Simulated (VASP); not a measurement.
Computed with PBEsol GGA, VASP's PBE PAW potentials (set 64) (plane waves; VASP).

Input for VASP

### KPOINTS
```
Automatic mesh
0
Gamma
5 5 5
0 0 0
```

**INCAR**
```
SYSTEM = NaSbF6
PREC = Accurate
ENCUT = 400
EDIFF = 1E-6
NELM = 100
ALGO = Normal
LREAL = .FALSE.
LASPH = .TRUE.
ISMEAR = -1
SIGMA = 0.01
GGA = PS
LMAXMIX = 4
LWAVE = .FALSE.
LCHARG = .FALSE.
ISIF = 2
```

POSCAR:
```
NaSbF6
1.0
  0.0000000000   4.1077300000   4.1077300000
  4.1077300000   0.0000000000   4.1077300000
  4.1077300000   4.1077300000   0.0000000000
Na Sb F
1 1 6
Cartesian
  4.1077300000   4.1077300000   4.1077300000
  0.0000000000   0.0000000000   0.0000000000
  4.1077300000   4.1077300000   6.3364199888
  4.1077300000   4.1077300000   1.8790400112
  6.3364199888   4.1077300000   4.1077300000
  1.8790400112   4.1077300000   4.1077300000
  4.1077300000   6.3364199888   4.1077300000
  4.1077300000   1.8790400112   4.1077300000
```

POTCAR, in this order: Na_pv Sb F (PBE.64 set). Program: vasp_std.

Output

### OUTCAR
```
 ion  position               nearest neighbor table
   1  0.500  0.500  0.500-   3 2.23   4 2.23   5 2.23   6 2.23   7 2.23   8 2.23
   2  0.000  0.000  0.000-   3 1.88   4 1.88   5 1.88   6 1.88   7 1.88   8 1.88
   3  0.771  0.771  0.229-   2 1.88   1 2.23
   4  0.229  0.229  0.771-   2 1.88   1 2.23
   5  0.229  0.771  0.771-   2 1.88   1 2.23
   6  0.771  0.229  0.229-   2 1.88   1 2.23
   7  0.771  0.229  0.771-   2 1.88   1 2.23
   8  0.229  0.771  0.229-   2 1.88   1 2.23
  LATTYP: Found a face centered cubic cell.
 ALAT       =     8.2154600000
 Subroutine PRICEL returns:
 Original cell was already a primitive cell.
 Subroutine GETGRP returns: Found 48 space group operations
The static configuration has the point symmetry O_h .
The dynamic configuration has the point symmetry O_h .
 Subroutine INISYM returns: Found 48 space group operations
 Subroutine IBZKPT returns following result:
 Found     10 irreducible k-points:

 Following reciprocal coordinates:
            Coordinates               Weight
  0.000000  0.000000  0.000000      1.000000
  0.200000  0.000000  0.000000      8.000000
  0.400000  0.000000  0.000000      8.000000
...
```

**OSZICAR**
```
       N       E                     dE             d eps       ncg     rms          rms(c)
DAV:   1     0.519003733763E+03    0.51900E+03   -0.25121E+04   648   0.135E+03
DAV:   2     0.332356672153E+01   -0.51568E+03   -0.50349E+03   776   0.400E+02
DAV:   3    -0.411627731142E+02   -0.44486E+02   -0.44365E+02   760   0.136E+02
DAV:   4    -0.419409799953E+02   -0.77821E+00   -0.77707E+00   752   0.210E+01
DAV:   5    -0.419610040409E+02   -0.20024E-01   -0.20018E-01   752   0.311E+00    0.150E+01
DAV:   6    -0.380146160367E+02    0.39464E+01   -0.14037E+01   816   0.222E+01    0.853E+00
DAV:   7    -0.379166353339E+02    0.97981E-01   -0.68755E-01   856   0.473E+00    0.278E+00
DAV:   8    -0.378932666192E+02    0.23369E-01   -0.51737E-02   816   0.187E+00    0.988E-01
DAV:   9    -0.378984055738E+02   -0.51390E-02   -0.16381E-02   768   0.966E-01    0.226E-01
DAV:  10    -0.378997022440E+02   -0.12967E-02   -0.36720E-03   712   0.398E-01    0.107E-01
DAV:  11    -0.378997584078E+02   -0.56164E-04   -0.22138E-04   880   0.123E-01    0.619E-02
DAV:  12    -0.378998009526E+02   -0.42545E-04   -0.25799E-05   768   0.425E-02    0.110E-02
DAV:  13    -0.378998005849E+02    0.36762E-06   -0.38059E-06   736   0.128E-02
   1 F= -.37899801E+02 E0= -.37899801E+02  d E =-.140296E-13
```

OUTCAR:
```
------------------------ aborting loop because EDIFF is reached ----------------------------------------
  FORCE on cell =-STRESS in cart. coord.  units (eV):
  Direction    XX          YY          ZZ          XY          YZ          ZX
  --------------------------------------------------------------------------------------
  Total       -3.5974432     -3.5974432     -3.5974432     -0.0000000     -0.0000000      0.0000000
  in kB      -41.5785043    -41.5785043    -41.5785043     -0.0000000     -0.0000000      0.0000000
  external PRESSURE =     -41.5785043 kB  Pullay stress =       0.0000000 kB
  volume of cell :      138.62
      direct lattice vectors                 reciprocal lattice vectors
     0.000000000  4.107730000  4.107730000    -0.121721730  0.121721730  0.121721730
     4.107730000  0.000000000  4.107730000     0.121721730 -0.121721730  0.121721730
     4.107730000  4.107730000  0.000000000     0.121721730  0.121721730 -0.121721730
 POSITION                                       TOTAL-FORCE (eV/Angst)
 -----------------------------------------------------------------------------------
      4.10773      4.10773      4.10773        -0.000000      0.000000      0.000000
      0.00000      0.00000      0.00000        -0.000000     -0.000000     -0.000000
      4.10773      4.10773      6.33642        -0.000000      0.000000     -0.583473
      4.10773      4.10773      1.87904        -0.000000      0.000000      0.583473
      6.33642      4.10773      4.10773        -0.583473      0.000000      0.000000
      1.87904      4.10773      4.10773         0.583473      0.000000      0.000000
      4.10773      6.33642      4.10773        -0.000000     -0.583473      0.000000
      4.10773      1.87904      4.10773        -0.000000      0.583473      0.000000
 -----------------------------------------------------------------------------------
    total drift:                                0.000000      0.000000      0.000000
  FREE ENERGIE OF THE ION-ELECTRON SYSTEM (eV)
  ---------------------------------------------------
  free  energy   TOTEN  =       -37.8998005849 eV

  energy  without entropy=      -37.8998005849  energy(sigma->0) =      -37.89980058
```
(Selected blocks of OUTCAR.)

OUTCAR:
```
 val. band max:       -3.7786171389   @ k =   0.2000   0.2000   0.0000

 cond. band min:       1.6505219325   @ k =   0.0000   0.0000   0.0000


 Fermi energy:        -3.4856648140

 k-point     1 :       0.0000    0.0000    0.0000
  band No.  band energies     occupation
      1     -24.9583      2.00000
      2     -24.0066      2.00000
      3     -24.0066      2.00000
      4     -24.0066      2.00000
      5     -23.2953      2.00000
      6     -23.2953      2.00000
      7     -21.6202      2.00000
      8     -21.6202      2.00000
      9     -21.6202      2.00000
     10     -10.7699      2.00000
     11      -7.4667      2.00000
     12      -7.4667      2.00000
     13      -7.4667      2.00000
     14      -5.5476      2.00000
     15      -5.5476      2.00000
     16      -5.5476      2.00000
     17      -5.0275      2.00000
     18      -5.0275      2.00000
     19      -4.5459      2.00000
     20      -4.5459      2.00000
     21      -4.5459      2.00000
     22      -4.4317      2.00000
     23      -4.4317      2.00000
     24      -4.4317      2.00000
     25      -3.7787      2.00000
     26      -3.7787      2.00000
     27      -3.7787      2.00000
     28       1.6505      0.00000
     29       6.1437      0.00000
     30       7.5081      0.00000
     31       7.5081      0.00000
     32       7.5081      0.00000

 k-point     2 :       0.2000    0.0000    0.0000
  band No.  band energies     occupation
      1     -24.9484      2.00000
      2     -24.0090      2.00000
      3     -23.9852      2.00000
      4     -23.9852      2.00000
      5     -23.3273      2.00000
      6     -23.3273      2.00000
      7     -21.6298      2.00000
      8     -21.6083      2.00000
      9     -21.6083      2.00000
     10     -10.6881      2.00000
     11      -7.5416      2.00000
     12      -7.4081      2.00000
     13      -7.4081      2.00000
     14      -5.5091      2.00000
     15      -5.4806      2.00000
     16      -5.4806      2.00000
...
```

At this cut-off the stress carries a Pulay error, which pulls relaxed volumes low. Unless said otherwise, spin-orbit coupling is left out, though it shifts the bands of the heavy elements here.

The structure comes from a computed database's NaSbF6 entry (Fm-3m); how it stands against other phases isn't given here. The cell was not relaxed at this level. The run is one of a series of settings (GGA = PS, POTCAR Na_pv Sb F (PBE.64 set) against the base run), some of them coarse on purpose.
